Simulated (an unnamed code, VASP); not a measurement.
# HC8 (zigzag C ribbon N=8 H edges) in two plane-wave programs

Wanted: the spread between two codes on one cell, functional and k mesh. Of the first pair: The structure shown is the start of the unnamed-code relaxation below; VASP solves that cell, so the two are compared at the walk's first step.

Method: plane waves, with VASP 6.6.1 beside it; PBE, in the unnamed code.

## 1. The starting structure

The cell holds 18 atoms: 2 H and 16 C. Its edges and angles: a = 24.760 Å, b = 7.000 Å, c = 2.460 Å, α = 90.0°, β = 90.0°, γ = 90.0°. Vacuum lies along a and b. The structure's axis is c.

## 2. The unnamed code: relaxation, PBE

The unnamed code runs on its default PAW (the set named soft_2) files.

The two programs are compared at the cell with which this relaxation starts, whose forces are those of its first step.

File input.yaml:

```yaml
crystal:
  lattice:
    - [24.76, 0.0, 0.0]
    - [0.0, 7.0, 0.0]
    - [0.0, 0.0, 2.4595121467]
  atoms:
    - { symbol: H, position: [0.141357027, 0.5, 0.0] }
    - { symbol: C, position: [0.18457189, 0.5, 0.0], spin: 0.5 }
    - { symbol: C, position: [0.299273021, 0.5, 0.0] }
    - { symbol: C, position: [0.356623586, 0.5, 0.0] }
    - { symbol: C, position: [0.471324717, 0.5, 0.0] }
    - { symbol: C, position: [0.528675283, 0.5, 0.0] }
    - { symbol: C, position: [0.643376414, 0.5, 0.0] }
    - { symbol: C, position: [0.700726979, 0.5, 0.0] }
    - { symbol: C, position: [0.81542811, 0.5, 0.0], spin: -0.5 }
    - { symbol: H, position: [0.858642973, 0.5, 0.0] }
    - { symbol: C, position: [0.213247173, 0.5, 0.5] }
    - { symbol: C, position: [0.270597738, 0.5, 0.5] }
    - { symbol: C, position: [0.385298869, 0.5, 0.5] }
    - { symbol: C, position: [0.442649435, 0.5, 0.5] }
    - { symbol: C, position: [0.557350565, 0.5, 0.5] }
    - { symbol: C, position: [0.614701131, 0.5, 0.5] }
    - { symbol: C, position: [0.729402262, 0.5, 0.5] }
    - { symbol: C, position: [0.786752827, 0.5, 0.5] }
magnetization:
  spin_polarized: true
kpoints:
  mp_grid: { grid: [1, 1, 33] }
scf:
  occupations: { method: fermi_dirac, width: 0.05 }
hamiltonian:
  xc: pbe
relax:
  cell: { fix: [a, b, alpha, beta, gamma] }
  max_steps: 60
```

Started as:

```sh
dft run input.yaml --threads 4 --pin off --max-ram 16384MiB --backend cpu --events-out ev --progress --plain --runs-dir out
```

Numbers of over 12 decimals in the logs are rounded to 6 here.

What it wrote:

```text
Engine: dft, x86_64-unknown-linux-gnu
Pseudopotentials: kind: paw
Pseudopotential: H, paw, valence charge 1, recommended cutoff 420 eV (normal), H.paw
Pseudopotential: C, paw, valence charge 4, recommended cutoff 420 eV (normal), C.paw
Functional definition: PBE
  parameter kappa = 0.804
  parameter beta = 0.066725
  exchange = pbe_x(kappa = kappa, mu = beta*pi^2/3)
  correlation = pbe_c(beta = beta)
Crystal: 18 atoms, lattice volume = 426.283 Å³
Basis set: ecut = 420 eV, 8293 PW (Γ), exchange–correlation on 360×96×36 points (8 copies of the dense FFT grid, shifted against one another)
Bands: 52, of which v1, the nominal top of the filled ones, is band 33 counted from 1 (32 counted from 0)
Symmetry: 4 space group operations
Space group: Pmm2 (ITA 25), of the structure as read, at distance tolerance 7.5e-5 Å
Magnetic group: BNS 47.251 (UNI 349), of the structure as read, at distance tolerance 7.5e-5 Å
k-points: 17 of 33
Non-local potential: H, projectors of the file, l = 0: 2, l = 1: 1
Non-local potential: C, projectors of the file, l = 0: 2, l = 1: 2, l = 2: 1
PAW form: soft (Blöchl's): semilocal exchange-correlation on the pseudo side does not see the compensation charge
PAW one-centre angular grid: H, 110 points (default); XC on 64 Gauss nodes
PAW one-centre angular grid: C, 110 points (default); XC on 64 Gauss nodes
Initial density: superposition of atomic densities (neutral atoms: chi_scale 0, normalization atom)
Starting moments: Σ|m| = 1 μB on 2 of 18 sites
Starting magnetic order: antiferromagnet; an inversion exchanges its spin sublattices: spin-degenerate at every k-point
Initial wavefunctions: pseudopotential atomic-orbital guess
Functional: x = pbe(κ = 0.804, μ = 0.219515), c = pbe(β = 0.066725)
SCF iter   1: F=—  HF=-4056.618982 eV  |F-HF|=—  |Δ(HF+E_count)|=         —  Δρ=3.99e-2 (↑3.99e-2 ↓3.99e-2)  dr2=2.58e1  dr2_m=6.78e-2  M=-0.000 μB ∫|m|=0.707 μB  β_m=0.30  ethr=3.10e-3  ⟨swp⟩=10.1  Hψ=10160  notcnv=0  defer=176
preconditioner: auto → Resta (q_TF=auto, 1.999 Å⁻¹)  ε∞=1.8  [insulator: Δε(μ)=0.338 eV  Ē_g=16.308 eV  σ=0.050 eV  W_gap=0.93  n_scr=58 (ndim 8)  ℏωp=14.6 eV  f_vac=0.533  D(μ)=0.32/eV (n_scr^D=2)  ε∞_Penn≈1.8  vacuum switching on, ρ_ref=1.9e-2 e/Å³]
spin=Collinear: Resta preconditioning applied to the charge; magnetization (m = ρ↑ − ρ↓) channel mixes plain (no charge-response kernel on spin).
SCF iter   2: F=—  HF=-4050.329576 eV  |F-HF|=—  |Δ(HF+E_count)|=    6.29e0  Δρ=2.59e-2 (↑2.59e-2 ↓2.59e-2)  dr2=1.05e1  dr2_m=3.62e-2  M=-0.000 μB ∫|m|=0.731 μB  β_m=0.30  ethr=3.10e-3  ⟨swp⟩=2.9  Hψ=3533  notcnv=0  defer=398
SCF iter   3: F=—  HF=-4046.310982 eV  |F-HF|=—  |Δ(HF+E_count)|=    4.02e0  Δρ=5.62e-3 (↑5.62e-3 ↓5.61e-3)  dr2=2.54e-1  dr2_m=2.02e-2  M=0.000 μB ∫|m|=0.739 μB  β_m=0.30  ethr=3.10e-3  ⟨swp⟩=4.9  Hψ=3815  notcnv=0  defer=398
SCF iter   4: F=—  HF=-4046.288859 eV  |F-HF|=—  |Δ(HF+E_count)|=   2.21e-2  Δρ=2.46e-3 (↑2.46e-3 ↓2.45e-3)  dr2=3.91e-2  dr2_m=1.09e-2  M=-0.000 μB ∫|m|=0.767 μB  β_m=1.00  ethr=3.85e-4  ⟨swp⟩=3.9  Hψ=3174  notcnv=0  defer=386
SCF iter   5: F=—  HF=-4046.301231 eV  |F-HF|=—  |Δ(HF+E_count)|=   1.24e-2  Δρ=9.82e-4 (↑9.57e-4 ↓9.82e-4)  dr2=8.04e-3  dr2_m=6.29e-4  M=0.000 μB ∫|m|=0.836 μB  β_m=0.30  ethr=5.92e-5  ⟨swp⟩=3.2  Hψ=2695  notcnv=0  defer=386
SCF iter   6: F=—  HF=-4046.303011 eV  |F-HF|=—  |Δ(HF+E_count)|=   1.78e-3  Δρ=6.70e-4 (↑6.70e-4 ↓6.37e-4)  dr2=3.46e-3  dr2_m=4.69e-4  M=-0.000 μB ∫|m|=0.851 μB  β_m=1.00  ethr=1.22e-5  ⟨swp⟩=1.0  Hψ=1457  notcnv=0  defer=386
SCF iter   7: F=—  HF=-4046.304762 eV  |F-HF|=—  |Δ(HF+E_count)|=   1.75e-3  Δρ=2.80e-4 (↑2.23e-4 ↓2.80e-4)  dr2=1.27e-3  dr2_m=1.15e-4  M=0.000 μB ∫|m|=0.890 μB  β_m=1.00  ethr=5.24e-6  ⟨swp⟩=2.9  Hψ=2778  notcnv=0  defer=386
SCF iter   8: F=—  HF=-4046.305066 eV  |F-HF|=—  |Δ(HF+E_count)|=   3.04e-4  Δρ=1.28e-4 (↑1.28e-4 ↓1.21e-4)  dr2=8.94e-5  dr2_m=3.67e-5  M=-0.000 μB ∫|m|=0.913 μB  β_m=1.00  ethr=1.92e-6  ⟨swp⟩=2.4  Hψ=2194  notcnv=0  defer=386
SCF iter   9: F=—  HF=-4046.305260 eV  |F-HF|=—  |Δ(HF+E_count)|=   1.94e-4  Δρ=7.22e-5 (↑7.22e-5 ↓7.19e-5)  dr2=2.17e-5  dr2_m=1.11e-5  M=0.000 μB ∫|m|=0.926 μB  β_m=1.00  ethr=1.35e-7  ⟨swp⟩=2.2  Hψ=2723  notcnv=0  defer=386
SCF iter  10: F=—  HF=-4046.305329 eV  |F-HF|=—  |Δ(HF+E_count)|=   6.85e-5  Δρ=3.42e-5 (↑3.39e-5 ↓3.42e-5)  dr2=2.44e-6  dr2_m=3.53e-6  M=0.000 μB ∫|m|=0.933 μB  β_m=0.30  ethr=3.29e-8  ⟨swp⟩=2.0  Hψ=2501  notcnv=0  defer=386
[...]
spin-set hold released at iteration 10 (site moments contracting): the magnetisation degrees of freedom join the quasi-Newton model from the next iteration; the mixer history was flushed
[...]
Initial wavefunctions: pseudopotential atomic-orbital guess (no wavefunctions were taken with the density)
[...]
eigensolver tolerance schedule: the retry pair's looser diagonalisation over-reported the residual by 3949.47 of it (diagonalisation noise at 0.66 of the residual, at the tolerance the schedule requests for it); recorded, not acted on — ethr = c·dr2/N_el stays at c = 1.0e-1
[...]
iter 8 met the thresholds in force, and the SCF goes on: an eigenvalue changes by 0.06 meV, over its tolerance of 0.05 meV (output.eigenvalues, Limitations)
SCF iter   8: F=-4046.367504 eV  HF=-4046.367504 eV  |F-HF|=4.29e-9  |Δ(HF+E_count)|=  3.82e-10  Δρ=2.65e-8 (↑2.65e-8 ↓2.31e-8)  dr2=2.50e-12  dr2_m=1.91e-12  M=0.000 μB ∫|m|=0.920 μB  β_m=1.00  ethr=1.00e-12  ⟨swp⟩=2.9  Hψ=4691  notcnv=0
Mixer restart at iter 8: flushing history
SCF iter   9: F=-4046.367504 eV  HF=-4046.367504 eV  |F-HF|=1.68e-11  |Δ(HF+E_count)|=   4.36e-9  Δρ=2.47e-8 (↑1.77e-8 ↓2.47e-8)  dr2=2.48e-11  dr2_m=6.18e-13  M=-0.000 μB ∫|m|=0.920 μB  ethr=1.00e-12  ⟨swp⟩=2.2  Hψ=5046  notcnv=0
SCF 6 converged in 9 iterations: F = -4046.367504 eV  dr2 = 2.48e-11
relax step   6: F+E_penalty+E_count = -4046.36750445 eV  Δ(F+E_penalty+E_count) = -7.960e-4 eV  max|allowed force component| = 1.937e-3 eV/Å  Δτ_max = 0.0000 Å  P = +0.041 GPa  Ω = 427.118 Å³  fix = [a, b, alpha, beta, gamma]  reactions: a -0.002, b +0.127 GPa  stress off target by 1.86e-3 GPa on what of the cell is left free  SCF on the basis re-selected at this cell (its energy is not comparable with the rows above)  (9 SCF iters)
basis re-selected at this cell: Δ(F+E_penalty+E_count) = -7.960e-4 eV, ΔP = +0.003 GPa vs the last step (what re-selecting the basis moved, of the pressure what is left beyond the Pulay correction that the steps carried, after the strain that the cell walked since its last selection, with what the two solves' SCF thresholds leave and, on support functions, any second-order correction that the steps lacked; it is no m [...]
SCF converged after 9 iterations
an eigenvalue changed by more than its tolerance at an iteration that met the thresholds in force, so the SCF went on 2 times, its first undamped step at iteration 8: the last check found none over its tolerance
Magnetization: -0.0000 μB (33.0000 up, 33.0000 down)
Absolute magnetization: 0.9200 μB (∫|ρ↑−ρ↓|, with the PAW one-centre terms)
Spin contamination: 0.2737 ħ² per cell (⟨S²⟩ above its minimum at these occupations)
Per-site moments (μB) at R_I (Å): [(-0.00213777, 0.450520), (0.055357, 0.450520), (-0.011766, 0.585999), (0.012160, 0.586607), (-0.00581961, 0.586752), (0.0058196, 0.586752), (-0.012160, 0.586607), (0.011766, 0.585999), (-0.055358, 0.450520), (0.00213778, 0.450520), (-0.023027, 0.580865), (0.030355, 0.585999), (-0.00707196, 0.586607), (0.00697187, 0.586752), (-0.00697189, 0.586752), (0.00707196, 0.586607), (-0.030355, 0.585999), (0.023027, 0.580865)]
Free energy (F): -4046.367504 eV
Harris-Foulkes:  -4046.367504 eV  (|F-HF|=1.68e-11)
Internal energy: -4046.365605 eV  (E = F + TS)
E sigma→0 (E₀):  -4046.366555 eV
Entropy (-TS):   -0.001900 eV (-0.106 meV/atom)
Fermi energy:    -0.300789 eV
--- Per-component energies (eV) ---
  E_band       = -610.283513
  E_kinetic    = 1478.868684
  E_local      = -15066.156674  (includes V_loc(G=0)·N_el)
  E_nonlocal   = 440.202797
  E_hartree    = 6809.471844
  E_xc         = -784.633930
  E_vxc        = -972.041217  (∫ρ·V_xc dr)
  E_paw        = -1590.504819  (= ΣΔE_a)
  E_vpaw       = -110.098283  (= ΣTr[D̂ρ^β])
  E_aug_tail   = -0.002622  (compensation charges beyond the density's cutoff)
  E_ewald      = 4666.389115
  E_smearing   = -0.001900  (= −TS)
  E_closure    = 0.000000  (closes the sum)
  Σ components = -4046.367504   (vs F -4046.367504, Δ=0.00e0)
--- Forces (eV/Å), atoms counted from 1 ---
  atom   1  H      0.00191448     0.00000000    -0.00000000
  atom   2  C     -0.00089542    -0.00000000     0.00000000
  atom   3  C      0.00123419    -0.00000000    -0.00000000
  atom   4  C     -0.00137407     0.00000000     0.00000000
  atom   5  C      0.00153116     0.00000000    -0.00000000
  atom   6  C     -0.00152336     0.00000000     0.00000000
  atom   7  C      0.00138637     0.00000000    -0.00000000
  atom   8  C     -0.00124002     0.00000000     0.00000000
  atom   9  C      0.00089691     0.00000000    -0.00000000
  atom  10  H     -0.00193716     0.00000000     0.00000000
  atom  11  C     -0.00122346     0.00000000     0.00000000
  atom  12  C     -0.00067341     0.00000000     0.00000000
  atom  13  C      0.00180202     0.00000000    -0.00000000
  atom  14  C     -0.00153172     0.00000000     0.00000000
  atom  15  C      0.00154862     0.00000000    -0.00000000
  atom  16  C     -0.00180478     0.00000000     0.00000000
  atom  17  C      0.00067091     0.00000000    -0.00000000
  atom  18  C      0.00121873     0.00000000    -0.00000000
  max |Σ_I F_I| component: 7.51e-9 eV/Å
--- Stress (GPa, compression-positive) ---
       -0.001625       0.000000       0.000000
        0.000000       0.127201       0.000000
        0.000000       0.000000      -0.001863
  P = ⅓ Tr σ = 0.0412 GPa (0.412 kbar)
--- Relaxed structure (5 steps of the walk, 5 accepted, 1 SCFs on fresh bases) ---
  F+E_penalty+E_count = -4046.36750445 eV   max|allowed force component| = 1.937e-3 eV/Å   (the final SCF, on the basis selected at the relaxed cell)
  cell:  # Å, volume = 427.1176 Å³
    - [24.76, 0, 0]
    - [0, 7.0, 0]
    - [0, 0, 2.464330]
  atoms:
    - { symbol: H, position: [0.139934, 0.5, 7.950816987675876e-19] }
    - { symbol: C, position: [0.184045, 0.5, 2.947046939991303e-19] }
    - { symbol: C, position: [0.298378, 0.5, 4.999623653423196e-19] }
    - { symbol: C, position: [0.356140, 0.5, 2.7007191497617976e-19] }
    - { symbol: C, position: [0.471180, 0.5, 0] }
    - { symbol: C, position: [0.528820, 0.5, 0] }
    - { symbol: C, position: [0.643860, 0.5, -2.7005254583637173e-19] }
    - { symbol: C, position: [0.701622, 0.5, -4.999606214943866e-19] }
    - { symbol: C, position: [0.815956, 0.5, -2.9473995644432907e-19] }
    - { symbol: H, position: [0.860066, 0.5, -7.951340703237287e-19] }
    - { symbol: C, position: [0.211576, 0.5, 0.5] }
    - { symbol: C, position: [0.269823, 0.5, 0.5] }
    - { symbol: C, position: [0.384815, 0.5, 0.5] }
    - { symbol: C, position: [0.442477, 0.5, 0.5] }
    - { symbol: C, position: [0.557523, 0.5, 0.5] }
    - { symbol: C, position: [0.615185, 0.5, 0.5] }
    - { symbol: C, position: [0.730177, 0.5, 0.5] }
    - { symbol: C, position: [0.788424, 0.5, 0.5] }
```

Run time: 66 s. Hardware: 4 threads of Intel Xeon 6975P-C (Granite Rapids), shared host; peak memory 1.2 GiB.

The column dr2 measures how far the density is from self-consistency, as an energy; F and HF (Harris–Foulkes) agree once it is small.

[end of part 1 of 3]

[Lines on the potential files, build, host, timing and source positions are cut from VASP's logs without a mark.]

[Logs are printed without paths, hosts, clocks, repeated set-up lines and the standing remarks that a program may print on its own settings, such as how far it seeks lower states.]

[Hosts, paths, dates, database ids (printed as entryN), source tags and the programs' standing remarks are cut or masked in the printed files.]

[VASP runs that did not converge can be left out without a line of their own.]
